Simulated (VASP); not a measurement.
All values below come from LDA (Ceperley-Alder, Perdew-Zunger), VASP's LDA PAW potentials (set 64) (plane waves; VASP).

Input for VASP

### KPOINTS
```
Automatic mesh
0
Gamma
14 14 14
0 0 0
```

### POSCAR
```
Sr
1.0
  0.0000000000   2.2469576375   2.2469576375
  2.2469576375   0.0000000000   2.2469576375
  2.2469576375   2.2469576375   0.0000000000
Sr
1
direct
  0.0000000000   0.0000000000   0.0000000000
```

**INCAR**
```
ALGO=Normal
EDIFF=1E-6
EDIFFG=-0.02
ENCUT=500
IBRION=2
ISIF=3
ISMEAR=1
LASPH=T
LCHARG=F
LMAXMIX=4
LREAL=F
LWAVE=F
NELM=100
NSW=40
PREC=Accurate
PSTRESS=300
SIGMA=0.1
SYSTEM=Sr
```

POTCAR, in this order: Sr_sv (LDA.64 set). Program: vasp_std.

What VASP printed:

### OSZICAR
```
       N       E                     dE             d eps       ncg     rms          rms(c)
DAV:   1     0.334142213462E+02    0.33414E+02   -0.57604E+03  1904   0.107E+03
DAV:   2     0.179796530714E+00   -0.33234E+02   -0.32676E+02  2380   0.182E+02
DAV:   3    -0.476741046796E+00   -0.65654E+00   -0.64841E+00  2397   0.215E+01
DAV:   4    -0.488485015619E+00   -0.11744E-01   -0.11736E-01  2492   0.222E+00
DAV:   5    -0.488716978577E+00   -0.23196E-03   -0.23195E-03  2388   0.201E-01    0.198E+01
DAV:   6    -0.417311122579E+00    0.71406E-01   -0.75418E-02  2581   0.191E+00    0.114E+01
DAV:   7    -0.396390601131E+00    0.20921E-01   -0.97995E-02  2551   0.196E+00    0.987E-01
DAV:   8    -0.396778346991E+00   -0.38775E-03   -0.62148E-03  2056   0.729E-01    0.256E-01
DAV:   9    -0.396718654304E+00    0.59693E-04   -0.16457E-04  2456   0.127E-01    0.837E-02
DAV:  10    -0.396714916193E+00    0.37381E-05   -0.15322E-05  2191   0.546E-02    0.169E-02
DAV:  11    -0.396715332282E+00   -0.41609E-06   -0.11725E-06  1718   0.748E-03
   1 F= 0.38516839E+01 E0= 0.38517450E+01  d E =0.385168E+01
       N       E                     dE             d eps       ncg     rms          rms(c)
DAV:   1    -0.377934811554E+00    0.18780E-01   -0.46272E-02  2554   0.185E+00    0.462E-01
DAV:   2    -0.376160173422E+00    0.17746E-02   -0.32404E-03  2464   0.485E-01    0.124E-01
DAV:   3    -0.375851205195E+00    0.30897E-03   -0.17015E-03  2542   0.286E-01    0.863E-02
DAV:   4    -0.375919036096E+00   -0.67831E-04   -0.61270E-05  2926   0.530E-02    0.385E-02
DAV:   5    -0.375951311766E+00   -0.32276E-04   -0.91907E-05  2756   0.643E-02    0.106E-02
DAV:   6    -0.375950682688E+00    0.62908E-06   -0.82875E-07  1239   0.828E-03
   2 F= 0.38516620E+01 E0= 0.38516976E+01  d E =-.219094E-04
       N       E                     dE             d eps       ncg     rms          rms(c)
DAV:   1    -0.385457234897E+00   -0.95059E-02   -0.87327E-03  2466   0.810E-01    0.203E-01
DAV:   2    -0.385128408965E+00    0.32883E-03   -0.63213E-04  2401   0.221E-01    0.546E-02
DAV:   3    -0.385068187313E+00    0.60222E-04   -0.32450E-04  2538   0.124E-01    0.382E-02
DAV:   4    -0.385080391483E+00   -0.12204E-04   -0.10545E-05  2878   0.224E-02    0.182E-02
DAV:   5    -0.385087032393E+00   -0.66409E-05   -0.17301E-05  2626   0.273E-02    0.494E-03
DAV:   6    -0.385086962117E+00    0.70276E-07   -0.86255E-08   960   0.429E-03
   3 F= 0.38516359E+01 E0= 0.38516814E+01  d E =-.479642E-04
```

File OUTCAR:
```
------------------------ aborting loop because EDIFF is reached ----------------------------------------
  FORCE on cell =-STRESS in cart. coord.  units (eV):
  Direction    XX          YY          ZZ          XY          YZ          ZX
  --------------------------------------------------------------------------------------
  Total        4.2351177      4.2351177      4.2351177      0.0000000     -0.0000000     -0.0000000
  in kB      299.8863387    299.8863387    299.8863387      0.0000000     -0.0000000     -0.0000000
  external PRESSURE =      -0.1136613 kB  Pullay stress =     300.0000000 kB
  volume of cell :       22.63
      direct lattice vectors                 reciprocal lattice vectors
     0.000000000  2.244897230  2.244897230    -0.222727345  0.222727345  0.222727345
     2.244897230 -0.000000000  2.244897230     0.222727345 -0.222727345  0.222727345
     2.244897230  2.244897230 -0.000000000     0.222727345  0.222727345 -0.222727345
 POSITION                                       TOTAL-FORCE (eV/Angst)
 -----------------------------------------------------------------------------------
      0.00000     -0.00000      0.00000         0.000000      0.000000      0.000000
 -----------------------------------------------------------------------------------
    total drift:                               -0.000000      0.000000      0.000000
  FREE ENERGIE OF THE ION-ELECTRON SYSTEM (eV)
  ---------------------------------------------------
  free  energy   TOTEN  =        -0.3850869621 eV

  energy  without entropy=       -0.3849505811  energy(sigma->0) =       -0.38504150
  enthalpy is  TOTEN    =         3.8516359376 eV   P V=        4.2367228997

 reached required accuracy - stopping structural energy minimisation
```
(Selected blocks of OUTCAR.)

### CONTCAR
```
Sr
   1.00000000000000
     0.0000000000000000    2.2448972299715413    2.2448972299715413
     2.2448972299715413   -0.0000000000000000    2.2448972299715413
     2.2448972299715413    2.2448972299715413   -0.0000000000000000
  Sr
     1
Direct
     0.0000000000000000    0.0000000000000000    0.0000000000000000
```

File OUTCAR:
```
 val. band max:        5.4552057053   @ k =  -0.3571   0.5000   0.1429

 cond. band min:       5.4906237603   @ k =  -0.2857   0.3571   0.1429


 Fermi energy:         5.4744260224

 k-point     1 :       0.0000    0.0000    0.0000
  band No.  band energies     occupation
      1     -30.0546      2.00000
      2     -10.7254      2.00000
      3     -10.7254      2.00000
      4     -10.7254      2.00000
      5       1.8376      2.00000
      6       8.7750      0.00000
      7       8.7750      0.00000
      8       8.7750      0.00000
      9      12.4303      0.00000

 k-point     2 :       0.0714    0.0000    0.0000
  band No.  band energies     occupation
      1     -30.0297      2.00000
      2     -10.8929      2.00000
      3     -10.7425      2.00000
      4     -10.7425      2.00000
      5       2.0748      2.00000
      6       8.5190      0.00000
      7       8.8808      0.00000
      8       8.8808      0.00000
      9      12.2494      0.00000

 k-point     3 :       0.1429    0.0000    0.0000
  band No.  band energies     occupation
      1     -29.9593      2.00000
      2     -11.3391      2.00000
      3     -10.7902      2.00000
      4     -10.7902      2.00000
      5       2.6969      2.00000
      6       7.9942      0.00000
      7       9.1189      0.00000
      8       9.1189      0.00000
      9      11.9225      0.00000

 k-point     4 :       0.2143    0.0000    0.0000
  band No.  band energies     occupation
      1     -29.8551      2.00000
      2     -11.9347      2.00000
      3     -10.8576      2.00000
      4     -10.8576      2.00000
      5       3.4445      2.00000
      6       7.6337      0.00000
      7       9.2236      0.00000
      8       9.2236      0.00000
      9      11.9354      0.00000

 k-point     5 :       0.2857    0.0000    0.0000
  band No.  band energies     occupation
      1     -29.7359      2.00000
      2     -12.5444      2.00000
      3     -10.9307      2.00000
...
```

The material is elemental Sr in the fcc structure. This run relaxes it under an external pressure of 30 GPa. Real Sr leaves fcc for other structures well below this pressure, so the cell is a hypothetical phase here. It is a metal: the "val. band max" and "cond. band min" are only the mesh's levels next to the Fermi energy, not the edges of a gap. Symmetry was kept, so distortions that lower it aren't found.
